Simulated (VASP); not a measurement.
# From one sheet to two: GeS monolayer

What are the lattice, gap and band positions of GeS monolayer, and what does a second sheet change?

Calculated with VASP 6.6.1; optB86b-vdW; plane waves and PAW (Ge, S), in the first sound run; inputs show where later runs differ.

## Step 1: Set-up

The cell holds 4 atoms: 2 Ge and 2 S. Cell: a = 4.470 Å, b = 3.670 Å, c = 22.000 Å, α = 90.0°, β = 90.0°, γ = 90.0°. Vacuum lies along c.

Coordinates:

```xyz
4
Lattice="4.4700 0.0000 0.0000 0.0000 3.6700 0.0000 0.0000 0.0000 22.0000" Properties=species:S:1:pos:R:3
Ge    0.5364    0.0000   12.3000
Ge    2.7714    1.8350    9.7000
S     2.2350    1.8350   12.1000
S     0.0000    0.0000    9.9000
```

## Step 2: Relaxing the monolayer

The sheet's cell relaxes in its plane with the atoms, while the vacuum is kept.

INCAR

```
SYSTEM = GeS
PREC = Normal
ENCUT = 350
EDIFF = 1E-06
NELM = 120
ISMEAR = 0
SIGMA = 0.03
LREAL = .FALSE.
ALGO = Normal
GGA = MK
AGGAC = 0
LUSE_VDW = .TRUE.
PARAM1 = 0.1234
PARAM2 = 1
LASPH = .TRUE.
NBANDS = 16
LORBIT = 11
LWAVE = .FALSE.
LCHARG = .FALSE.
KPAR = 4
IBRION = 2
NSW = 50
ISIF = 3
EDIFFG = -0.015
POTIM = 0.4
IDIPOL = 3
LDIPOL = .TRUE.
DIPOL = 0.5 0.5 0.5
LATTICE_CONSTRAINTS = .TRUE. .TRUE. .FALSE.
```

POSCAR

```
GeS
1.0
    4.4700000000      0.0000000000      0.0000000000
    0.0000000000      3.6700000000      0.0000000000
    0.0000000000      0.0000000000     22.0000000000
Ge S
2 2
Direct
    0.1200000000      0.0000000000      0.5590909091
    0.6200000000      0.5000000000      0.4409090909
    0.5000000000      0.5000000000      0.5500000000
    0.0000000000      0.0000000000      0.4500000000
```

KPOINTS

```
Automatic mesh
0
Gamma
7 8 1
0 0 0
```

Potentials, in the order of the species: Ge and S (PBE family, release 64).

Launch:

```console
$ mpirun -np 4 vasp_std
```

The runs that follow: A second relaxation; vacuum level and density of states; the slab in a field, field -0.1; the slab in a field, field 0.1; with spin-orbit coupling; A rigid stacking; relaxing the bilayer; levels and bands of the bilayer; putting the energies together.

**Question.** What will these runs give for the lattice a, monolayer gap, gap with spin orbit and interlayer gap?

The monolayer relaxes to a = 4.210 Å and b = 3.731 Å and has a gap of 1.51 eV. The ionisation potential is 4.93 eV at both faces. Of 8 rigid stackings the lowest has the upper sheet turned by 180 degrees and shifted by (0.50, 0.00) in cell vectors, and the highest lies 12.6 meV/Å² above it. Relaxed, the sheets lie 2.61 Å apart and bind by 38.3 meV/Å². The next stacking lies close, and only the lowest was relaxed, so the order could change. The second sheet narrows the gap, to 1.35 eV. All runs are without spin polarisation. The bilayer keeps the monolayer's lattice, and only high-symmetry stackings were tried. Semilocal gaps are too small.

| Item | Value |
| --- | --- |
| lattice a | 4.21 Å |
| monolayer gap | 1.51 eV |
| gap with spin orbit | 1.51 eV |
| binding energy | -38.3 meV/Å² |
| interlayer gap | 2.61 Å |
| bilayer gap | 1.35 eV |
| polarisability per area of the slab or monolayer | 0.392 Å |

Levels against the vacuum, binding and the bilayer's gap are without spin-orbit coupling.

Wall times in the study that this comes from, which may hold more runs than are used here (VASP, GeS, k-mesh 7×8×1, cutoff 350 eV), all on 4 MPI ranks of AMD EPYC 9R45 (Zen 5), shared host:

| run | level | atoms | runs | wall time |
| --- | --- | --- | --- | --- |
| cell relaxation | optB86b-vdW | 4 | 2 | 46 s to 5.6 min each |
| SCF and bands | optB86b-vdW | 4 | 1 | 29 s |
| SCF | optB86b-vdW | 4 | 2 | 47 to 48 s each |
| SCF and bands | optB86b-vdW, spin-orbit | 4 | 1 | 2.7 min |
| SCF | optB86b-vdW | 8 | 8 | 44 to 57 s each |
| relaxation of atoms | optB86b-vdW | 8 | 1 | 23 min |
| SCF and bands | optB86b-vdW | 8 | 1 | 90 s |

[Lines on the potential files, build, host, timing and source positions are cut from VASP's logs without a mark.]

[Logs are printed without paths, hosts, clocks, repeated set-up lines and the standing remarks that a program may print on its own settings, such as how far it seeks lower states.]

[Hosts, paths, dates, database ids (printed as entryN), source tags and the programs' standing remarks are cut or masked in the printed files.]

[Runs that stopped without an error message from VASP are left out.]

[In band tables of VASP the shares of atoms and orbitals are scaled to a sum of 1 inside the atoms' spheres.]
